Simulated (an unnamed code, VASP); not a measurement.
# Cross-check of SnCl2 between VASP and the unnamed code, part 2 of 2

Aim: how closely do two programs agree when they are given the same cell, functional and k mesh? Of the first pair: The structure shown is the start of the unnamed-code relaxation below; VASP solves that cell, so the two are compared at the walk's first step.

VASP 6.6.1 and the unnamed code.

So far: The starting structure; the unnamed code: relaxation, LDA; VASP: single point, LDA, start cell, pair 1.

## (3) VASP: single point, LDA, start cell, pair 1 (continued)

Level of this step: LDA; plane waves and PAW (Sn_d, Cl) (VASP).

Numbers of over 12 decimals in the logs are rounded to 6 here.

From OUTCAR (step 3):

```text
ion  position               nearest neighbor table
   1  0.999  0.002  0.337-   4 2.66   6 2.78   6 2.78   7 2.90   7 2.90   9 2.94
   2  0.334  0.332  0.348-   7 2.66   8 2.78   8 2.78   4 2.90   4 2.90   5 2.94
   3  0.667  0.667  0.342-   9 2.79   5 2.79   9 2.79   5 2.79   8 2.88   6 2.88
   4  0.904  0.193  0.395-   1 2.66   2 2.90   2 2.90
   5  0.214  0.571  0.396-   3 2.79   3 2.79   2 2.94
   6  0.549  0.903  0.389-   1 2.78   1 2.78   3 2.88
   7  0.430  0.141  0.290-   2 2.66   1 2.90   1 2.90
   8  0.785  0.430  0.296-   2 2.78   2 2.78   3 2.88
   9  0.119  0.762  0.289-   3 2.79   3 2.79   1 2.94

  LATTYP: Found a base centered orthorhombic cell.
 ALAT       =     4.1358250000
 B/A-ratio  =     5.1961521583
 C/A-ratio  =     7.0602600449

 Subroutine GETGRP returns: Found  4 space group operations
 (whereof  2 operations were pure point group operations)

The static configuration has the point symmetry C_1h.
 The point group associated with its full space group is C_2h.

 Found     21 irreducible k-points:

   k-points           NKPTS =     21   k-points in BZ     NKDIM =     21   number of bands    NBANDS=     52

   dimension x,y,z NGX =    28 NGY =   72 NGZ =  192
   dimension x,y,z NGXF=    56 NGYF=  144 NGZF=  384

   ENCUT  =  400.0 eV  29.40 Ry    5.42 a.u.   6.74 17.84 47.62*2*pi/ulx,y,z

   NELECT =      84.0000    total number of electrons

 k-points in reciprocal lattice and weights: Automatic mesh
   0.00000000  0.00000000  0.00000000       0.016
   0.12500000  0.00000000  0.00000000       0.062
   0.25000000  0.00000000  0.00000000       0.062
   0.37500000  0.00000000  0.00000000       0.062
   0.50000000  0.00000000  0.00000000       0.031
   0.00000000  0.12500000  0.00000000       0.031
   0.25000000  0.12500000  0.00000000       0.031
   0.37500000  0.12500000  0.00000000       0.062
   0.50000000  0.12500000  0.00000000       0.062
[...]
-0.12500000  0.37500000  0.00000000       0.062
   0.00000000  0.50000000  0.00000000       0.016

 dipolmoment           0.000000      0.000000     -0.000007 electrons x Angstroem

 average (electrostatic) potential at core
       1-110.8686       2-110.8686       3-110.7416       4-103.6454       5-103.3569
       6-103.7234       7-103.6454       8-103.7234       9-103.3569

 E-fermi :  -3.8762

 k-point     1 :       0.0000    0.0000    0.0000
  band No.  band energies     occupation
    ...
     38      -6.9378      2.00000
     39      -6.9117      2.00000
     40      -5.7929      2.00000
     41      -5.3151      2.00000
     42      -5.2615      2.00000
     43      -2.7757      0.00000
     44      -1.9102      0.00000
     45      -1.8733      0.00000
     46      -0.9513      0.00000
     47      -0.9423      0.00000
    ...

 k-point     2 :       0.1250    0.0000    0.0000
  band No.  band energies     occupation
    ...
     38      -6.9089      2.00000
     39      -6.8903      2.00000
     40      -5.5619      2.00000
     41      -5.1964      2.00000
     42      -5.1591      2.00000
     43      -2.4382      0.00000
     44      -1.6203      0.00000
     45      -1.5712      0.00000
     46      -1.1224      0.00000
     47      -0.9127      0.00000
    ...

 k-point     3 :       0.2500    0.0000    0.0000
  band No.  band energies     occupation
    ...
     38      -6.9165      2.00000
     39      -6.8610      2.00000
     40      -5.3097      2.00000
     41      -5.1579      2.00000
     42      -4.9994      2.00000
     43      -1.8443      0.00000
     44      -1.4175      0.00000
     45      -1.2525      0.00000
     46      -0.9099      0.00000
     47      -0.8774      0.00000
    ...

  Total       -0.6230368     -0.0102785     -0.4834290      0.0000000      0.1043693     -0.0000000
  in kB       -0.7692461     -0.0126905     -0.5968762      0.0000000      0.1288618     -0.0000000
  external PRESSURE =      -0.4596043 kB  Pullay stress =       0.0000000 kB

  energy-cutoff  :      400.00
  volume of cell :     1297.65
      direct lattice vectors                 reciprocal lattice vectors
     4.135825000  0.000000000  0.000000000     0.241789728 -0.046532446  0.000000000
     2.067912000 10.745188000  0.000000000     0.000000000  0.093064914  0.000000000
     0.000000000  0.000000000 29.200000000     0.000000000  0.000000000  0.034246575

 POSITION                                       TOTAL-FORCE (eV/Angst)
 -----------------------------------------------------------------------------------
      4.13583      0.01745      9.84292        -0.000000      0.019363     -0.117622
      2.06791      3.56428     10.15708         0.000000     -0.019363      0.117622
      4.13583      7.16346     10.00000         0.000000      0.000000     -0.000000
      4.13583      2.07047     11.52909        -0.000000      0.034430     -0.045334
      2.06791      6.13669     11.57185        -0.000000      0.016306     -0.020071
      4.13583      9.70149     11.36306         0.000000     -0.017039     -0.071563
      2.06791      1.51126      8.47091         0.000000     -0.034430      0.045334
      4.13582      4.62542      8.63694        -0.000000      0.017039      0.071563
      2.06791      8.19023      8.42815         0.000000     -0.016306      0.020071
 -----------------------------------------------------------------------------------
    total drift:                                0.000076     -0.002343      0.001141

  FREE ENERGIE OF THE ION-ELECTRON SYSTEM (eV)
  ---------------------------------------------------
  free  energy   TOTEN  =       -34.9333136039 eV

  energy  without entropy=      -34.9333136039  energy(sigma->0) =      -34.93331360

 vacuum level on the upper side and lower side of the slab         1.758         1.758

 total charge
# of ion       s       p       d       tot
------------------------------------------
    1        1.481   0.530  10.002  12.013
    2        1.481   0.530  10.002  12.013
    3        1.490   0.515  10.001  12.006
    4        1.603   3.470   0.000   5.073
    5        1.604   3.469   0.000   5.073
    6        1.604   3.462   0.000   5.066
    7        1.603   3.470   0.000   5.073
    8        1.604   3.462   0.000   5.066
    9        1.604   3.469   0.000   5.073
--------------------------------------------------
tot         14.074  22.377  30.006  66.456

[... 3 further parts left out ...]
```

The run ends at a pressure of -0.05 GPa, with forces up to 0.12 eV/Å.

## (4) Comparison

Known differences besides the potentials themselves: the two LDA forms differ slightly; fixed occupations in the unnamed code, narrow Gaussian smearing in VASP; the unnamed code cuts the interaction across the vacuum, VASP repeats the sheet with a dipole correction (LDIPOL); the cutoff is 420 eV in the unnamed code and 400 eV in VASP; VASP's log shows a relativistic correction to its local exchange, the unnamed code's none. Total energies have different zeros and are not compared.

Forces (eV/Å; atoms numbered as in POSCAR):

| atom | unnamed code x, y, z | VASP x, y, z |
| --- | --- | --- |
| Sn1 | 0.000, 0.024, -0.106 | 0.000, 0.019, -0.118 |
| Sn2 | 0.000, -0.024, 0.106 | 0.000, -0.019, 0.118 |
| Sn3 | 0.000, 0.000, 0.000 | 0.000, 0.000, 0.000 |
| Cl4 | 0.000, 0.033, -0.059 | 0.000, 0.034, -0.045 |
| Cl5 | 0.000, 0.018, -0.031 | 0.000, 0.016, -0.020 |
| Cl6 | 0.000, -0.017, -0.087 | 0.000, -0.017, -0.072 |
| Cl7 | 0.000, -0.033, 0.059 | 0.000, -0.034, 0.045 |
| Cl8 | 0.000, 0.017, 0.087 | 0.000, 0.017, 0.072 |
| Cl9 | 0.000, -0.018, 0.031 | 0.000, -0.016, 0.020 |

The forces differ by 7.2 meV/Å r.m.s., which is 17.3 % of the r.m.s. force of 0.042 eV/Å (both taken over all components). Where the cell holds vacuum, a pressure given here is an average over it and none of the material.

## (5) the unnamed code: relaxation, LDA

This run makes the geometry at which the two programs are then compared.

The structure compared here is the end of the unnamed-code relaxation.

This is the run of step 2 again, met here at its other cell.

## (6) VASP: single point, LDA, relaxed cell, pair 2

The same cell, functional (in two slightly different forms) and mesh now go to VASP, with its own data sets.

INCAR reads:

```
SYSTEM = SnCl2
PREC = Accurate
ENCUT = 400
EDIFF = 1E-06
NELM = 120
ISMEAR = 0
SIGMA = 0.01
LREAL = .FALSE.
ALGO = Normal
GGA = CA
NBANDS = 52
LORBIT = 11
LWAVE = .FALSE.
LCHARG = .FALSE.
ISIF = 2
LDIPOL = .TRUE.
IDIPOL = 3
DIPOL = 0.5 0.5 0.342
LVHAR = .TRUE.
LASPH = .TRUE.
GGA_COMPAT = .FALSE.
EFERMI = MIDGAP
NELMDL = -8
KPAR = 2
```

POSCAR reads:

```
SnCl2
1.0
    4.0969725144      0.0000000000      0.0000000000
    2.0484862572     10.9826830448      0.0000000000
    0.0000000000      0.0000000000     29.2000000000
Sn Cl
3 6
Direct
    0.9968738484      0.0062523033      0.3241410950
    0.3364594850      0.3270810300      0.3607905129
    0.6666666667      0.6666666667      0.3424658039
    0.9187233691      0.1625532618      0.3922081976
    0.2093712671      0.5812574659      0.3983605451
    0.5442124622      0.9115750757      0.3759454112
    0.4146099642      0.1707800715      0.2927234102
    0.7891208712      0.4217582576      0.3089861966
    0.1239620663      0.7520758674      0.2865710627
```

KPOINTS reads:

```
Automatic mesh
0
Gamma
8 8 1
0 0 0
```

Potentials, in the order of the species: Sn_d and Cl (LDA family, release 64).

On the command line:

```sh
$ mpirun -np 2 vasp_std
```

What it wrote:

```text
[... set-up lines as in an earlier step ...]
 entering main loop
       N       E                     dE             d eps       ncg     rms          rms(c)
DAV:   1     0.709216603028E+03    0.70922E+03   -0.28575E+04  2640   0.982E+02
DAV:   2     0.111010822766E+03   -0.59821E+03   -0.58704E+03  3092   0.247E+02
DAV:   3    -0.286846822774E+02   -0.13970E+03   -0.13831E+03  2620   0.126E+02
DAV:   4    -0.362223018792E+02   -0.75376E+01   -0.74652E+01  2672   0.379E+01
[...]
DAV:  25    -0.350113752292E+02   -0.31263E-05   -0.59730E-08  1620   0.761E-04    0.115E-04
DAV:  26    -0.350113764127E+02   -0.11836E-05   -0.15310E-08  1452   0.522E-04    0.623E-05
DAV:  27    -0.350113772232E+02   -0.81046E-06   -0.36631E-09  1340   0.323E-04
   1 F= -.35011377E+02 E0= -.35011377E+02  d E =0.000000E+00
```

OUTCAR, selected parts (step 6):

```text
  Total        0.0301442      0.0391676     -0.0059635      0.0000000     -0.0041045      0.0000000
  in kB        0.0367587      0.0477621     -0.0072720      0.0000000     -0.0050052      0.0000000
  external PRESSURE =       0.0257496 kB  Pullay stress =       0.0000000 kB

 POSITION                                       TOTAL-FORCE (eV/Angst)
 -----------------------------------------------------------------------------------
      4.09697      0.06867      9.46492        -0.000000     -0.007791     -0.016712
      2.04849      3.59223     10.53508         0.000000      0.007791      0.016712
      4.09697      7.32179     10.00000         0.000000     -0.000000     -0.000000
      4.09697      1.78527     11.45248        -0.000000     -0.003039      0.012016
      2.04849      6.38377     11.63213         0.000000     -0.000976      0.011429
      4.09697     10.01154     10.97761        -0.000000      0.001567      0.014608
      2.04849      1.87562      8.54752         0.000000      0.003039     -0.012016
      4.09697      4.63204      9.02240         0.000000     -0.001567     -0.014608
      2.04849      8.25981      8.36788        -0.000000      0.000976     -0.011429
 -----------------------------------------------------------------------------------
    total drift:                               -0.000064     -0.000005      0.000241

  FREE ENERGIE OF THE ION-ELECTRON SYSTEM (eV)
  ---------------------------------------------------
  free  energy   TOTEN  =       -35.0113772232 eV

  energy  without entropy=      -35.0113772232  energy(sigma->0) =      -35.01137722

[... 1 part as in an earlier step ...]

[... 2 further parts left out ...]
[key lines of the parts left out:]
E-fermi :  -3.6834
```

The run ends at a pressure of 0.00 GPa, with forces up to 0.018 eV/Å.

## (7) Comparison

Both answers:

| quantity | unnamed code | VASP | difference |
| --- | --- | --- | --- |
| gap on the k mesh (eV) | 2.124 | 2.108 | +0.016 |

The largest component of a force difference here is 17 meV/Å. A gap on the mesh is an upper bound, since the band edges may lie between its points. Where the cell holds vacuum, a pressure given here is an average over it and none of the material.

## (8) What came out

| Quantity | Value |
| --- | --- |
| r.m.s. force difference (single point, LDA, start cell, pair 1) | 7.2 meV/Å |
| difference in gap on the k mesh (single point, LDA, relaxed cell, pair 2) | 0.016 eV |
| r.m.s. force difference (single point, LDA, relaxed cell, pair 2) | 7.9 meV/Å |

The r.m.s. force difference is 7.9 meV/Å (single point, LDA, relaxed cell, pair 2), within the 12 meV/Å picked in this series as the mark of a large difference. Such differences can come from data sets, numerical settings and the points named under the comparisons, not from the functional's error against experiment.

[Lines on the potential files, build, host, timing and source positions are cut from VASP's logs without a mark.]

[Logs are printed without paths, hosts, clocks, repeated set-up lines and the standing remarks that a program may print on its own settings, such as how far it seeks lower states.]

[Hosts, paths, dates, database ids (printed as entryN), source tags and the programs' standing remarks are cut or masked in the printed files.]

[VASP runs that did not converge can be left out without a line of their own.]
